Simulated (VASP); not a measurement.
Here is the system:

```xyz
2
Lattice="0.0000 2.2271 2.2271 2.2271 0.0000 2.2271 2.2271 2.2271 0.0000" Properties=species:S:1:pos:R:3 pbc="T T T"
Nb     0.0000     0.0000     0.0000
N      2.2271     2.2271     2.2271
```

All values below come from r2SCAN meta-GGA, VASP's PBE PAW potentials (set 64) (plane waves; VASP). Settings: 520 eV cut-off, 14×14×14 Γ-centred mesh, first-order Methfessel-Paxton smearing of 0.10 eV, potentials Nb_sv N.

### Question
What does the run give for the energy per atom (σ→0), pressure, band gap (on the k-mesh) with the smallest direct gap where there is one?

### Answer

The band gap (on the k-mesh) is none (metal, semimetal or under 0.01 eV) and the energy per atom (σ→0) comes out as -18.117 eV/atom. The pressure comes out as -8.87 GPa.

The absolute energy has meaning only against runs of the same code, potentials and settings.

The compound is NbN in the rock salt structure, the cubic δ form, which competes with hexagonal ones. This cell is one point of a volume scan, at 1.03 of the reference volume. VASP warned that the highest band is occupied, so more bands are needed.
